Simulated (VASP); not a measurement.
# Cr2B3 (P6/mmm) in VASP: a series of runs

The runs below take Cr2B3 through single point, with PBE.

Program: VASP 6.6.1. These are calculated values, not measurements. Logs are shortened: lines on timing, memory, paths and dates and some standing lists are left out, and cuts for length are marked.

## 1. The cell of the first run

Symmetry: P6/mmm, No. 191, hexagonal system. Conventional cell: a = 3.994 Å, b = 3.994 Å, c = 3.613 Å, α = 90.00°, β = 90.00°, γ = 120.00°. Within 2.8 Å of Cr (site symmetry -6m2) lie 6 B at 2.14 Å and 3 Cr at 2.31 Å. Within 2.6 Å of B (site symmetry mmm) lie 4 B at 2.00 Å and 4 Cr at 2.14 Å.

The cell was built from a structure type or drawn by symmetry, and may not be a known phase.

## 2. Single point, PBE

File INCAR:

```
  ALGO = Normal
  EDIFF = 1E-6
  ENCUT = 500
  GGA = PE
  GGA_COMPAT = F
  ISIF = 2
  ISMEAR = 0
  LASPH = T
  LCHARG = T
  LELF = T
  LREAL = F
  LVHAR = T
  LWAVE = F
  NBANDS = 24
  NELM = 120
  PREC = Accurate
  SIGMA = 0.1
```

File KPOINTS:

```
k-points
0
Gamma
  12 12 10
```

File POSCAR:

```
Cr2B3
1.0
    3.9942100869      0.0000000000      0.0000000000
   -1.9971050435      3.4590874033      0.0000000000
    0.0000000000      0.0000000000      3.6125654049
Cr B
2 3
Direct
    0.3333333333      0.6666666667      0.0000000000
    0.6666666667      0.3333333333      0.0000000000
    0.5000000000      0.0000000000      0.5000000000
    0.0000000000      0.5000000000      0.5000000000
    0.5000000000      0.5000000000      0.5000000000
```

Potentials or basis: VASP PAW PBE potentials, release 64 (Cr_pv, B).

Launch:

```sh
$ cat potpaw_PBE.64/Cr_pv/POTCAR potpaw_PBE.64/B/POTCAR > POTCAR
$ mpirun -np 1 vasp_std > vasp.out
```

OUTCAR:

```text
EDIFF = 1E-6
   ENCUT = 500
   GGA = PE
   ISIF = 2
   ISMEAR = 0
   LASPH = T
   LREAL = F
   NELM = 120
   PREC = Accurate

 ion  position               nearest neighbor table
   1  0.333  0.667  0.000-   4 2.14   4 2.14   3 2.14   3 2.14   5 2.14   5 2.14   2 2.31   2 2.31
                             2 2.31
   2  0.667  0.333  0.000-   4 2.14   4 2.14   3 2.14   3 2.14   5 2.14   5 2.14   1 2.31   1 2.31
                             1 2.31
   3  0.500  0.000  0.500-   4 2.00   4 2.00   5 2.00   5 2.00   1 2.14   2 2.14   1 2.14   2 2.14

   4  0.000  0.500  0.500-   3 2.00   3 2.00   5 2.00   5 2.00   1 2.14   2 2.14   1 2.14   2 2.14

   5  0.500  0.500  0.500-   4 2.00   4 2.00   3 2.00   3 2.00   1 2.14   2 2.14   1 2.14   2 2.14

  LATTYP: Found a hexagonal cell.
 ALAT       =     3.9942100869
 C/A-ratio  =     0.9044505237

  Lattice vectors:

 A1 = (   3.9942100869,   0.0000000000,   0.0000000000)
 A2 = (  -1.9971050435,   3.4590874033,   0.0000000000)
 A3 = (   0.0000000000,   0.0000000000,   3.6125654049)

Analysis of symmetry for initial positions (statically):
=====================================================================
 Subroutine PRICEL returns:
 Original cell was already a primitive cell.

 Routine SETGRP: Setting up the symmetry group for a
 hexagonal supercell.

 Subroutine GETGRP returns: Found 24 space group operations
 (whereof 24 operations were pure point group operations)
 out of a pool of 24 trial point group operations.

The static configuration has the point symmetry D_6h.

Analysis of symmetry for dynamics (positions and initial velocities):
=====================================================================
 Subroutine PRICEL returns:
 Original cell was already a primitive cell.

 Routine SETGRP: Setting up the symmetry group for a
 hexagonal supercell.

 Subroutine GETGRP returns: Found 24 space group operations
 (whereof 24 operations were pure point group operations)
 out of a pool of 24 trial point group operations.

The dynamic configuration has the point symmetry D_6h.

 Subroutine INISYM returns: Found 24 space group operations
 (whereof 24 operations are pure point group operations),
 and found     1 'primitive' translations

----------------------------------------------------------------------------------------

                                     Primitive cell

  volume of cell :      49.9124

  direct lattice vectors                    reciprocal lattice vectors
     3.994210087  0.000000000  0.000000000     0.250362394  0.144546796  0.000000000
    -1.997105043  3.459087403  0.000000000     0.000000000  0.289093591  0.000000000
     0.000000000  0.000000000  3.612565405     0.000000000  0.000000000  0.276811597

  length of vectors
     3.994210087  3.994210087  3.612565405     0.289093591  0.289093591  0.276811597

  position of ions in fractional coordinates (direct lattice)
     0.333333333  0.666666667  0.000000000
     0.666666667  0.333333333  0.000000000
     0.500000000  0.000000000  0.500000000
     1.000000000  0.500000000  0.500000000
     0.500000000  0.500000000  0.500000000

  ion indices of the primitive-cell ions
   primitive index   ion index
                 1           1
                 2           2
                 3           3
                 4           4
                 5           5

----------------------------------------------------------------------------------------

 KPOINTS: k-points

Automatic generation of k-mesh.
 Grid dimensions read from file:
 generate k-points for:   12   12   10

 Generating k-lattice:

  Cartesian coordinates                     Fractional coordinates (reciprocal lattice)
     0.020863533  0.012045566  0.000000000     0.083333333 -0.000000000  0.000000000
     0.000000000  0.024091133  0.000000000     0.000000000  0.083333333  0.000000000
     0.000000000  0.000000000  0.027681160     0.000000000  0.000000000  0.100000000

  Length of vectors
     0.024091133  0.024091133  0.027681160

  Shift w.r.t. Gamma in fractional coordinates (k-lattice)
     0.000000000  0.000000000  0.000000000

 Subroutine IBZKPT returns following result:
 ===========================================

 Found    114 irreducible k-points:

 Following reciprocal coordinates:
            Coordinates               Weight
  0.000000  0.000000  0.000000      1.000000
  0.083333 -0.000000  0.000000      6.000000
  0.166667 -0.000000  0.000000      6.000000
  0.250000 -0.000000  0.000000      6.000000
  0.333333 -0.000000  0.000000      6.000000
  0.416667 -0.000000  0.000000      6.000000
[... 16 lines left out ...]
  0.250000 -0.000000  0.100000     12.000000
  0.333333 -0.000000  0.100000     12.000000
 [... further k-points ...]
   k-points           NKPTS =    114   k-points in BZ     NKDIM =    114   number of bands    NBANDS=     24
   number of dos      NEDOS =    301   number of ions     NIONS =      5
   total plane-waves  NPLWV =  25200
   dimension x,y,z NGX =    30 NGY =   30 NGZ =   28
   dimension x,y,z NGXF=    60 NGYF=   60 NGZF=   56
   ions per type =               2   3
   NGX,Y,Z   is equivalent  to a cutoff of  12.49, 12.49, 12.89 a.u.
   NGXF,Y,Z  is equivalent  to a cutoff of  24.97, 24.97, 25.77 a.u.
 SYSTEM =  unknown system
   PREC   = accura    normal or accurate (medium, high low for compatibility)
   ISTART =      0    job   : 0-new  1-cont  2-samecut
   ICHARG =      2    charge: 1-file 2-atom 10-const
   ISPIN  =      1    spin polarized calculation?
   LNONCOLLINEAR =      F non collinear calculations
   LSORBIT =      F    spin-orbit coupling
   LASPH  =      T    aspherical Exc in radial PAW
   ENCUT  =  500.0 eV  36.75 Ry    6.06 a.u.   7.28  7.28  6.59*2*pi/ulx,y,z
   NELM   =    120;   NELMIN=  2; NELMDL= -5     # of ELM steps
   EDIFF  = 0.1E-05   stopping-criterion for ELM
   LREAL  =      F    real-space projection
   EDIFFG = 0.1E-04   stopping-criterion for IOM
   NSW    =      0    number of steps for IOM
   IBRION =     -1    ionic relax: 0-MD 1-quasi-New 2-CG
   NFREE  =      0    steps in history (QN), initial steepest desc. (CG)
   ISIF   =      2    stress and relaxation
   ISYM   =      2    0-nonsym 1-usesym 2-fastsym
   POTIM  = 0.5000    time-step for ionic-motion
   TEBEG  =    0.0;   TEEND  =   0.0 temperature during run
   PSTRESS=    0.0 pullay stress
   NELECT =      33.0000    total number of electrons
   NUPDOWN=      -1.0000    fix difference up-down
   EMIN   =  10.00;   EMAX   =-10.00  energy-range for DOS
   EFERMI =   0.00;   METHOD = LEGACY
   ISMEAR =     0;   SIGMA  =   0.10  broadening in eV -4-tet -1-fermi 0-gaus
   EFERMI_NEDOS =   21; number of points for ismear=-14 and -15
   IALGO  =     38    algorithm
   IMIX   =      4    mixing-type and parameters
     AMIX     =   0.40;   BMIX     =  1.00
     AMIX_MAG =   1.60;   BMIX_MAG =  1.00
  volume/ion in A,a.u.               =       9.98        67.37
  Fermi-wavevector in a.u.,A,eV,Ry     =   1.426188  2.695104 27.674414  2.034012
  Thomas-Fermi vector in A             =   2.546492
   LORBIT       =      0    0 simple, 1 ext, 2 COOP (PROOUT), +10 PAW based schemes
   GGA     = PE    functional components
   LHFCALC =     F    Hartree Fock is set to
   AEXX    =    0.0000 exact exchange contribution
   IVDW    =     0    specifies the selected vdW correction
   LEPSILON=     F    determine dielectric tensor
   LRPA    =     F    only Hartree local field effects (RPA)
 non-spin polarized calculation
 Gauss-broadening in eV      SIGMA  =   0.10
  energy-cutoff  :      500.00
  volume of cell :       49.91
 maximum number of plane-waves:      1310
 NGX is ok and might be reduce to    30
   NGX = 15   NGY = 15   NGZ = 13

 number of electron      33.0000016 magnetization

 Free energy of the ion-electron system (eV)
  ---------------------------------------------------
  ext. energy  EPLUGINS =         0.00000000
  ---------------------------------------------------
  free energy    TOTEN  =       -37.86775494 eV

  energy without entropy =      -37.85615222  energy(sigma->0) =      -37.86195358

 E-fermi :   7.1682     XC(G=0): -11.9692

 val. band max:        7.1666209374   @ k =   0.2500   0.1667   0.5000
 cond. band min:       7.1715734430   @ k =   0.2500   0.1667   0.3000
 fundamental gap:      0.0049525056
 Fermi energy:         7.1682039099

 k-point     1 :       0.0000    0.0000    0.0000
  band No.  band energies     occupation
      1     -36.0468      2.00000
      2     -36.0468      2.00000
      3     -35.9503      2.00000
      4     -35.7232      2.00000
      5     -35.3127      2.00000
      6     -35.3127      2.00000
[... 16 lines left out ...]
     23      10.9528      0.00000
     24      13.8427      0.00000

 k-point     2 :       0.0833   -0.0000    0.0000
  band No.  band energies     occupation
      1     -36.0513      2.00000
      2     -36.0377      2.00000
      3     -35.9468      2.00000
      4     -35.7267      2.00000
      5     -35.3222      2.00000
      6     -35.3079      2.00000
[... 16 lines left out ...]
     23      10.9569      0.00000
     24      13.8492      0.00000

 k-point     3 :       0.1667   -0.0000    0.0000
  band No.  band energies     occupation
      1     -36.0634      2.00000
      2     -36.0119      2.00000
      3     -35.9369      2.00000
      4     -35.7367      2.00000
      5     -35.3494      2.00000
      6     -35.2950      2.00000
[... 16 lines left out ...]
     23      10.9986      0.00000
     24      13.9023      0.00000
[... 514 lines left out ...]
 k-point    23 :       0.2500   -0.0000    0.1000
  band No.  band energies     occupation
      1     -36.0794      2.00000
      2     -35.9727      2.00000
      3     -35.9234      2.00000
      4     -35.7543      2.00000
      5     -35.3904      2.00000
      6     -35.2779      2.00000
[... 16 lines left out ...]
     23      10.8131      0.00000
     24      13.8278      0.00000

 k-point    24 :       0.3333   -0.0000    0.1000
  band No.  band energies     occupation
      1     -36.0947      2.00000
      2     -35.9272      2.00000
      3     -35.9044      2.00000
      4     -35.7734      2.00000
      5     -35.4378      2.00000
      6     -35.2617      2.00000
[... 16 lines left out ...]
     23      11.2556      0.00000
     24      13.1951      0.00000

 [... further k-points ...]
[... 5 lines left out ...]
  --------------------------------------------------------------------------------------
  -------------------------------------------------------------------------------------
  Total       -0.0857472     -0.0857472      0.0067773      0.0000000      0.0000000      0.0000000
  in kB       -2.7524671     -2.7524671      0.2175513      0.0000000      0.0000000      0.0000000
  external PRESSURE =      -1.7624610 kB  Pullay stress =       0.0000000 kB

 VOLUME and BASIS-vectors are now :
 -----------------------------------------------------------------------------
  energy-cutoff  :      500.00
  volume of cell :       49.91
      direct lattice vectors                 reciprocal lattice vectors
     3.994210087  0.000000000  0.000000000     0.250362394  0.144546796  0.000000000
    -1.997105043  3.459087403  0.000000000     0.000000000  0.289093591  0.000000000
     0.000000000  0.000000000  3.612565405     0.000000000  0.000000000  0.276811597

 POSITION                                       TOTAL-FORCE (eV/Angst)
 -----------------------------------------------------------------------------------
     -0.00000      2.30606      0.00000         0.000000     -0.000000      0.000000
      1.99711      1.15303      0.00000        -0.000000      0.000000     -0.000000
      1.99711      0.00000      1.80628         0.000000      0.000000      0.000000
     -0.99855      1.72954      1.80628         0.000000      0.000000      0.000000
      0.99855      1.72954      1.80628         0.000000      0.000000      0.000000
 -----------------------------------------------------------------------------------
    total drift:                               -0.000000      0.000000      0.000000

  FREE ENERGIE OF THE ION-ELECTRON SYSTEM (eV)
  ---------------------------------------------------
  free  energy   TOTEN  =       -37.8677549438 eV

  energy  without entropy=      -37.8561522191  energy(sigma->0) =      -37.86195358
```

It took 4.2 min on 1 thread of AMD EPYC 7R13, shared host; peak memory 0.21 GiB.

What came out:

- Free energy: -37.8678 eV
- Pressure: -0.2 GPa
- Band gap on the k mesh: zero (an odd number of electrons rules out a gap without spin polarisation)

Stress tensor (GPa, compression positive):
```
-0.28  0.00  0.00
 0.00 -0.28  0.00
 0.00  0.00  0.02
```

Levels at points of the mesh, in eV from the Fermi level:
```tsv
k point	band 12	band 13	band 14	band 15	band 16	band 17	band 18	band 19	band 20	band 21
(0.00, 0.00, 0.00)	-2.87	-2.86	-2.63	-2.19	-2.19	0.67	0.67	1.48	1.48	1.48
(0.50, 0.00, 0.00)	-3.36	-2.58	-2.04	-1.81	-1.72	1.16	1.47	2.41	2.48	2.79
(0.00, 0.00, 0.50)	-2.79	-2.79	-1.96	-1.40	-1.40	-0.54	-0.54	0.36	2.92	2.92
(0.50, 0.00, 0.50)	-3.05	-2.06	-1.97	-1.07	-0.29	-0.06	0.12	1.32	1.81	1.83
```

Caveat: the run has no spin polarisation.

(Continued in part 2 of 2.)
